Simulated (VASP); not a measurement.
**WC: accuracy against cost in the smearing and PAW data sets**

How sensitive are energy, pressure and forces of WC to the smearing and PAW data sets? The atoms are off their equilibrium sites, so that forces can be compared too. The series runs use PBEsol. The smearing tried: ISMEAR = 0, SIGMA = 0.01; ISMEAR = 0, SIGMA = 0.05; ISMEAR = 0, SIGMA = 0.1; ISMEAR = 0, SIGMA = 0.2; ISMEAR = 0, SIGMA = 0.5; ISMEAR = 2, SIGMA = 0.01; ISMEAR = 2, SIGMA = 0.05; ISMEAR = 2, SIGMA = 0.1; ISMEAR = 2, SIGMA = 0.2; ISMEAR = 2, SIGMA = 0.5; ISMEAR = -5. The PAW data sets tried: minimal 64: W C; recommended 54: W C; materialsproject 64: W_sv C; gw 64: W_sv_GW C_GW; hard 64: W C_h; soft 64: W C_s. The atoms of the start are displaced at random from the sites of a Fm-3m cell.

Program: VASP 6.6.1. Level of theory: PBEsol; plane waves and PAW (W, C), in the first sound run; inputs show where later runs differ. Results are calculated unless marked as measured.

## (1) Set-up

Symmetry: P1, No. 1, triclinic system. The conventional cell has a = 3.101 Å, b = 3.101 Å, c = 3.101 Å, α = 60.00°, β = 60.00°, γ = 60.00°. W has 6 C at 2.09 to 2.29 Å nearest. C has 6 W at 2.09 to 2.29 Å nearest. Farther neighbours are not listed.

Coordinates:

```xyz
2
Lattice="0.0000 2.1927 2.1927 2.1927 0.0000 2.1927 2.1927 2.1927 0.0000" Properties=species:S:1:pos:R:3 pbc="T T T"
W    -0.0044   -0.0321   -0.0488
C     2.1767    2.2019    2.2440
```

## (2) Smearing: ISMEAR = 0, SIGMA = 0.01

Smearing steadies the sum over the Fermi surface at the price of an entropy term. PBEsol restores the gradient expansion of exchange and is tuned for the cells of solids.

INCAR

```
SYSTEM = WC
PREC = Accurate
ENCUT = 520
EDIFF = 1E-06
NELM = 100
ISMEAR = 0
SIGMA = 0.01
LREAL = .FALSE.
ALGO = Normal
GGA = PS
NBANDS = 11
LASPH = .TRUE.
LORBIT = 11
LWAVE = .FALSE.
LCHARG = .FALSE.
KPAR = 2
ISIF = 2
```

POSCAR

```
WC
1.0
    0.0000000000      2.1926840000      2.1926840000
    2.1926840000      0.0000000000      2.1926840000
    2.1926840000      2.1926840000      0.0000000000
W C
1 1
Direct
   -0.0174180000     -0.0048180000      0.0027980000
    0.5174460000      0.5059440000      0.4867750000
```

KPOINTS

```
Automatic mesh
0
Gamma
9 9 9
0 0 0
```

Potentials, in the order of the species: W and C (PBE family, release 64).

Started as:

```
$ mpirun -np 2 vasp_std
```

The log of the run:

```text
[banner, memory and clock lines left out]
running    2 mpi-ranks, on    1 nodes
 distrk:  each k-point on    1 cores,    2 groups
 distr:  one band on    1 cores,    1 groups

 POSCAR found type information on POSCAR W C
 POSCAR found :  2 types and       2 ions
|                                                                             |
|               ----> ADVICE to this user running VASP <----                  |
|                                                                             |
|     You enforced a specific xc type in the INCAR file but a different       |
|     [... a line on the potential file left out ...]
|     I HOPE YOU KNOW WHAT YOU ARE DOING!                                     |
|                                                                             |

 LDA part: xc-table for (Slater+PW92), standard interpolation
 POSCAR, INCAR and KPOINTS ok, starting setup
 FFT: planning ... GRIDC
 FFT: planning ... GRID_SOFT
 FFT: planning ... GRID
 WAVECAR not read
 entering main loop
       N       E                     dE             d eps       ncg     rms          rms(c)
DAV:   1     0.214930227864E+02    0.21493E+02   -0.49823E+03  8038   0.818E+02
DAV:   2    -0.244257523464E+02   -0.45919E+02   -0.43507E+02  9421   0.196E+02
DAV:   3    -0.263454738805E+02   -0.19197E+01   -0.18858E+01 10050   0.332E+01
DAV:   4    -0.263603211830E+02   -0.14847E-01   -0.14832E-01  8842   0.331E+00
DAV:   5    -0.263604061310E+02   -0.84948E-04   -0.84941E-04  9758   0.223E-01    0.333E+01
DAV:   6    -0.231028113512E+02    0.32576E+01   -0.15822E+01  9316   0.240E+01    0.106E+01
DAV:   7    -0.230240248005E+02    0.78787E-01   -0.76699E-01  8333   0.682E+00    0.841E+00
DAV:   8    -0.229877169580E+02    0.36308E-01   -0.14180E-01  9122   0.274E+00    0.256E+00
DAV:   9    -0.229791265992E+02    0.85904E-02   -0.24550E-02  8795   0.100E+00    0.284E-01
DAV:  10    -0.229789630452E+02    0.16355E-03   -0.18556E-03  9662   0.358E-01    0.250E-01
DAV:  11    -0.229788953500E+02    0.67695E-04   -0.30238E-04 10608   0.109E-01    0.357E-02
DAV:  12    -0.229788961047E+02   -0.75465E-06   -0.64726E-06  8891   0.215E-02
   1 F= -.22978896E+02 E0= -.22978833E+02  d E =-.126863E-03
```

The job ended after 12 s (2 MPI ranks of Intel Xeon 6975P-C (Granite Rapids), shared host; peak memory 0.42 GiB; 23 s of CPU time).

The logs omit lines about the potential files and the build; timing stands in the text.

From OUTCAR (step 2):

```text
ion  position               nearest neighbor table
   1  0.983  0.995  0.003-   2 2.09   2 2.15   2 2.18   2 2.21   2 2.24   2 2.29
   2  0.517  0.506  0.487-   1 2.09   1 2.15   1 2.18   1 2.21   1 2.24   1 2.29

  LATTYP: Found a face centered cubic cell.
 ALAT       =     4.3853680000

 Subroutine GETGRP returns: Found  1 space group operations
 (whereof  1 operations were pure point group operations)

The static configuration has the point symmetry C_1 .

 Found    365 irreducible k-points:

   k-points           NKPTS =    365   k-points in BZ     NKDIM =    365   number of bands    NBANDS=     11

   dimension x,y,z NGX =    24 NGY =   24 NGZ =   24
   dimension x,y,z NGXF=    48 NGYF=   48 NGZF=   48

   ENCUT  =  520.0 eV  38.22 Ry    6.18 a.u.   5.77  5.77  5.77*2*pi/ulx,y,z

   NELECT =      10.0000    total number of electrons

 k-points in reciprocal lattice and weights: Automatic mesh
   0.00000000  0.00000000  0.00000000       0.001
   0.11111111  0.00000000  0.00000000       0.003
   0.00000000  0.11111111  0.00000000       0.003
   0.00000000  0.00000000  0.11111111       0.003
   0.11111111  0.11111111  0.11111111       0.003
   0.22222222  0.00000000  0.00000000       0.003
   0.00000000  0.22222222  0.00000000       0.003
   0.00000000  0.00000000  0.22222222       0.003
   0.22222222  0.22222222  0.22222222       0.003
[...]
-0.44444444  0.22222222 -0.22222222       0.003
   0.22222222  0.44444444 -0.33333333       0.003

 average (electrostatic) potential at core
       1 -37.1762       2 -46.3729

 E-fermi :   9.3766

 k-point     1 :       0.0000    0.0000    0.0000
  band No.  band energies     occupation
    ...
      4       6.7564      2.00000
      5       7.5242      2.00000
      6       8.3174      2.00000
      7       8.9002      2.00000
      8       9.1125      2.00000
      9       9.6740      0.00000
     10      15.9968      0.00000
     11      19.5070      0.00000

 k-point     2 :       0.1111    0.0000    0.0000
  band No.  band energies     occupation
    ...
      3       6.0001      2.00000
      4       6.1660      2.00000
      5       7.3220      2.00000
      6       7.5231      2.00000
      7       9.0627      2.00000
      8      11.0720      0.00000
      9      11.2743      0.00000
     10      16.6314      0.00000
     11      20.2886      0.00000

 k-point     3 :       0.0000    0.1111    0.0000
  band No.  band energies     occupation
    ...
      3       6.0270      2.00000
      4       6.3447      2.00000
      5       7.3427      2.00000
      6       7.4746      2.00000
      7       8.8554      2.00000
      8      11.0742      0.00000
      9      11.3892      0.00000
     10      16.6186      0.00000
     11      20.2884      0.00000

  Total       -1.1393770     -1.1451892     -0.8474808     -0.0046492     -0.1329122      0.1064553
  in kB      -86.5804645    -87.0221261    -64.3994701     -0.3532861    -10.0999055      8.0894609
  external PRESSURE =     -79.3340202 kB  Pullay stress =       0.0000000 kB

  energy-cutoff  :      520.00
  volume of cell :       21.08
      direct lattice vectors                 reciprocal lattice vectors
     0.000000000  2.192684000  2.192684000    -0.228031034  0.228031034  0.228031034
     2.192684000  0.000000000  2.192684000     0.228031034 -0.228031034  0.228031034
     2.192684000  2.192684000  0.000000000     0.228031034  0.228031034 -0.228031034

 POSITION                                       TOTAL-FORCE (eV/Angst)
 -----------------------------------------------------------------------------------
      2.18825      2.16063      4.33661        -0.064722      0.290653      0.637868
      2.17672      2.20194      2.24397         0.064722     -0.290653     -0.637868
 -----------------------------------------------------------------------------------
    total drift:                               -0.000039     -0.000009      0.000175

  FREE ENERGIE OF THE ION-ELECTRON SYSTEM (eV)
  ---------------------------------------------------
  free  energy   TOTEN  =       -22.9788961047 eV

  energy  without entropy=      -22.9787692414  energy(sigma->0) =      -22.97883267

 total charge
# of ion       s       p       d       tot
------------------------------------------
    1        0.564   0.769   4.338   5.671
    2        0.855   1.565   0.000   2.420
--------------------------------------------------
tot          1.419   2.334   4.338   8.091

[... 3 further parts left out ...]
```

The k-mesh is coarse for a metal. The PAW data sets were made with PBE, which is usual practice but a small mismatch for other functionals. The data set W keeps the semicore shell frozen, which is cheaper and a little less accurate.

This step gave:

```yaml
scf_cycles: 12
electrons: 10
bands: 11
irreducible_k_points: 365
symmetry_operations: 1
free_energy_toten: -22.98 eV
energy_at_zero_smearing: -22.98 eV
fermi_energy: 9.377 eV
pressure: -7.933 GPa
metallic: yes
```

The series starts at -11.4894 eV an atom and -7.93 GPa, after 12 cycles in 12 s. The entropy term T·S comes to 0.06 meV an atom in size.

## (3) Smearing: ISMEAR = 0, SIGMA = 0.05

Edit INCAR of step 2 so:

```diff
@@ -6,3 +6,3 @@
 ISMEAR = 0
-SIGMA = 0.01
+SIGMA = 0.05
 LREAL = .FALSE.
```

POSCAR is that of step 2.

KPOINTS is that of step 2.

Started as:

```
$ mpirun -np 2 vasp_std
```

The log of the run:

```text
[banner, memory and clock lines left out]
running    2 mpi-ranks, on    1 nodes
[...]
[... a notice as in an earlier step ...]

 LDA part: xc-table for (Slater+PW92), standard interpolation
 POSCAR, INCAR and KPOINTS ok, starting setup
[...]
entering main loop
       N       E                     dE             d eps       ncg     rms          rms(c)
DAV:   1     0.214926873548E+02    0.21493E+02   -0.49823E+03  8038   0.818E+02
DAV:   2    -0.244264311945E+02   -0.45919E+02   -0.43504E+02  9421   0.196E+02
DAV:   3    -0.263459465420E+02   -0.19195E+01   -0.18856E+01 10050   0.332E+01
DAV:   4    -0.263608234255E+02   -0.14877E-01   -0.14846E-01  8842   0.331E+00
[...]
DAV:  12    -0.229803128891E+02    0.30157E-05   -0.36792E-06  8506   0.145E-02    0.984E-03
DAV:  13    -0.229803118663E+02    0.10228E-05   -0.26509E-07  5086   0.600E-03    0.207E-03
DAV:  14    -0.229803118639E+02    0.23828E-08   -0.32288E-08  4552   0.128E-03
   1 F= -.22980312E+02 E0= -.22978943E+02  d E =-.273752E-02
```

Wall time 13 s (2 MPI ranks); peak memory 0.42 GiB.

From OUTCAR (step 3):

```text
  Total       -1.1939878     -1.1685923     -0.7632827      0.0172329     -0.1350804      0.0478900
  in kB      -90.7302949    -88.8005130    -58.0013174      1.3095135    -10.2646634      3.6391295
  external PRESSURE =     -79.1773751 kB  Pullay stress =       0.0000000 kB

 POSITION                                       TOTAL-FORCE (eV/Angst)
 -----------------------------------------------------------------------------------
      2.18825      2.16063      4.33661        -0.078320      0.277949      0.646399
      2.17672      2.20194      2.24397         0.078320     -0.277949     -0.646399
 -----------------------------------------------------------------------------------
    total drift:                               -0.000033     -0.000005      0.000023

  FREE ENERGIE OF THE ION-ELECTRON SYSTEM (eV)
  ---------------------------------------------------
  free  energy   TOTEN  =       -22.9803118639 eV

  energy  without entropy=      -22.9775743473  energy(sigma->0) =      -22.97894311

[... 2 parts as in an earlier step ...]

[... 1 further part left out ...]
[key lines of the parts left out:]
E-fermi :   9.3853
```

Against the run before the energy at zero width moves by -0.06 meV an atom and the pressure by +0.02 GPa, after 14 cycles in 13 s. The entropy term T·S comes to 1.37 meV an atom in size.

## (4) Smearing: ISMEAR = 0, SIGMA = 0.1

Edit INCAR of step 3 so:

```diff
@@ -6,3 +6,3 @@
 ISMEAR = 0
-SIGMA = 0.05
+SIGMA = 0.1
 LREAL = .FALSE.
```

POSCAR is that of step 3.

KPOINTS is that of step 3.

Started as:

```
$ mpirun -np 2 vasp_std
```

The log of the run:

```text
[... set-up lines as in an earlier step ...]
 entering main loop
       N       E                     dE             d eps       ncg     rms          rms(c)
DAV:   1     0.214916546893E+02    0.21492E+02   -0.49823E+03  8038   0.818E+02
DAV:   2    -0.244280065420E+02   -0.45920E+02   -0.43505E+02  9421   0.196E+02
DAV:   3    -0.263475598971E+02   -0.19196E+01   -0.18857E+01 10050   0.332E+01
DAV:   4    -0.263624882044E+02   -0.14928E-01   -0.14896E-01  8842   0.331E+00
[...]
DAV:  11    -0.229839186276E+02    0.23515E-04   -0.14220E-04  9289   0.799E-02    0.861E-03
DAV:  12    -0.229839146066E+02    0.40210E-05   -0.42953E-06  8548   0.146E-02    0.132E-02
DAV:  13    -0.229839139472E+02    0.65937E-06   -0.38785E-07  5101   0.676E-03
   1 F= -.22983914E+02 E0= -.22979579E+02  d E =-.866948E-02
```

Run time: 12 s. Hardware: 2 MPI ranks; peak memory 0.42 GiB.

From OUTCAR (step 4):

```text
  Total       -1.2307926     -1.1805448     -0.7077696      0.0142972     -0.1070109      0.0317386
  in kB      -93.5270709    -89.7087756    -53.7829148      1.0864378     -8.1316859      2.4117939
  external PRESSURE =     -79.0062538 kB  Pullay stress =       0.0000000 kB

 POSITION                                       TOTAL-FORCE (eV/Angst)
 -----------------------------------------------------------------------------------
      2.18825      2.16063      4.33661        -0.080271      0.284052      0.659121
      2.17672      2.20194      2.24397         0.080271     -0.284052     -0.659121
 -----------------------------------------------------------------------------------
    total drift:                               -0.000036      0.000009      0.000029

  FREE ENERGIE OF THE ION-ELECTRON SYSTEM (eV)
  ---------------------------------------------------
  free  energy   TOTEN  =       -22.9839139472 eV

  energy  without entropy=      -22.9752444684  energy(sigma->0) =      -22.97957921

[... 2 parts as in an earlier step ...]

[... 1 further part left out ...]
[key lines of the parts left out:]
E-fermi :   9.3981
```

Against the run before the energy at zero width moves by -0.32 meV an atom and the pressure by +0.02 GPa, after 13 cycles in 12 s. The entropy term T·S comes to 4.33 meV an atom in size.

## (5) Smearing: ISMEAR = 0, SIGMA = 0.2

Edit INCAR of step 4 so:

```diff
@@ -6,3 +6,3 @@
 ISMEAR = 0
-SIGMA = 0.1
+SIGMA = 0.2
 LREAL = .FALSE.
```

POSCAR is that of step 4.

KPOINTS is that of step 4.

Started as:

```
$ mpirun -np 2 vasp_std
```

The log of the run:

```text
[... set-up lines as in an earlier step ...]
 entering main loop
       N       E                     dE             d eps       ncg     rms          rms(c)
DAV:   1     0.214879302017E+02    0.21488E+02   -0.49823E+03  8038   0.818E+02
DAV:   2    -0.244336688488E+02   -0.45922E+02   -0.43507E+02  9421   0.196E+02
DAV:   3    -0.263538679204E+02   -0.19202E+01   -0.18858E+01 10050   0.332E+01
DAV:   4    -0.263688557436E+02   -0.14988E-01   -0.14960E-01  8842   0.332E+00
[...]
DAV:  11    -0.229950446446E+02    0.17822E-04   -0.11739E-04  9267   0.724E-02    0.103E-02
DAV:  12    -0.229950406064E+02    0.40382E-05   -0.42431E-06  7890   0.138E-02    0.129E-02
DAV:  13    -0.229950401193E+02    0.48716E-06   -0.50364E-07  5083   0.725E-03
   1 F= -.22995040E+02 E0= -.22981424E+02  d E =-.272327E-01
```

Elapsed: 12 s, on 2 MPI ranks; peak memory 0.42 GiB.

Parts of OUTCAR (step 5):

```text
  Total       -1.2623960     -1.1775934     -0.6566978      0.0092524     -0.0713045      0.0206080
  in kB      -95.9285882    -89.4845010    -49.9020060      0.7030853     -5.4183789      1.5659905
  external PRESSURE =     -78.4383651 kB  Pullay stress =       0.0000000 kB

 POSITION                                       TOTAL-FORCE (eV/Angst)
 -----------------------------------------------------------------------------------
      2.18825      2.16063      4.33661        -0.082443      0.293307      0.675104
      2.17672      2.20194      2.24397         0.082443     -0.293307     -0.675104
 -----------------------------------------------------------------------------------
    total drift:                               -0.000036      0.000007      0.000032

  FREE ENERGIE OF THE ION-ELECTRON SYSTEM (eV)
  ---------------------------------------------------
  free  energy   TOTEN  =       -22.9950401193 eV

  energy  without entropy=      -22.9678074485  energy(sigma->0) =      -22.98142378

[... 2 parts as in an earlier step ...]

[... 1 further part left out ...]
[key lines of the parts left out:]
E-fermi :   9.4209
```

Against the run before the energy at zero width moves by -0.92 meV an atom and the pressure by +0.06 GPa, after 13 cycles in 12 s. The entropy term T·S comes to 13.62 meV an atom in size.

## (6) Smearing: ISMEAR = 0, SIGMA = 0.5

Edit INCAR of step 5 so:

```diff
@@ -6,3 +6,3 @@
 ISMEAR = 0
-SIGMA = 0.2
+SIGMA = 0.5
 LREAL = .FALSE.
```

POSCAR is that of step 5.

KPOINTS is that of step 5.

Started as:

```
$ mpirun -np 2 vasp_std
```

The log of the run:

```text
[... set-up lines as in an earlier step ...]
 entering main loop
       N       E                     dE             d eps       ncg     rms          rms(c)
DAV:   1     0.214616068498E+02    0.21462E+02   -0.49823E+03  8038   0.818E+02
DAV:   2    -0.244717336960E+02   -0.45933E+02   -0.43521E+02  9421   0.196E+02
DAV:   3    -0.263965666476E+02   -0.19248E+01   -0.18891E+01 10050   0.332E+01
DAV:   4    -0.264116366705E+02   -0.15070E-01   -0.15047E-01  8842   0.332E+00
[...]
DAV:  11    -0.230566688975E+02    0.15188E-04   -0.10202E-04  9255   0.677E-02    0.901E-03
DAV:  12    -0.230566649785E+02    0.39190E-05   -0.37246E-06  7075   0.129E-02    0.138E-02
DAV:  13    -0.230566646296E+02    0.34897E-06   -0.52225E-07  5092   0.720E-03
   1 F= -.23056665E+02 E0= -.22988646E+02  d E =-.136037E+00
```

The job ended after 12 s (2 MPI ranks; peak memory 0.42 GiB; 24 s of CPU time).

OUTCAR, selected parts (step 6):

```text
  Total       -1.2310072     -1.1237715     -0.5335156      0.0058184     -0.0516016      0.0144341
  in kB      -93.5433774    -85.3946109    -40.5414734      0.4421377     -3.9211697      1.0968359
  external PRESSURE =     -73.1598206 kB  Pullay stress =       0.0000000 kB

 POSITION                                       TOTAL-FORCE (eV/Angst)
 -----------------------------------------------------------------------------------
      2.18825      2.16063      4.33661        -0.080980      0.290241      0.706709
      2.17672      2.20194      2.24397         0.080980     -0.290241     -0.706709
 -----------------------------------------------------------------------------------
    total drift:                               -0.000037      0.000008      0.000036

  FREE ENERGIE OF THE ION-ELECTRON SYSTEM (eV)
  ---------------------------------------------------
  free  energy   TOTEN  =       -23.0566646296 eV

  energy  without entropy=      -22.9206279936  energy(sigma->0) =      -22.98864631

[... 2 parts as in an earlier step ...]

[... 1 further part left out ...]
[key lines of the parts left out:]
E-fermi :   9.4489
```

Against the run before the energy at zero width moves by -3.61 meV an atom and the pressure by +0.53 GPa, after 13 cycles in 12 s. The entropy term T·S comes to 68.02 meV an atom in size.

[end of part 1 of 3]

[Lines on the potential files, build, host, timing and source positions are cut from VASP's logs without a mark.]

[Logs are printed without paths, hosts, clocks, repeated set-up lines and the standing remarks that a program may print on its own settings, such as how far it seeks lower states.]

[Hosts, paths, dates, database ids (printed as entryN), source tags and the programs' standing remarks are cut or masked in the printed files.]

[A measured line is paired with the nearest computed mode of its activity, which favours agreement.]

[In band tables of VASP the shares of atoms and orbitals are scaled to a sum of 1 inside the atoms' spheres.]
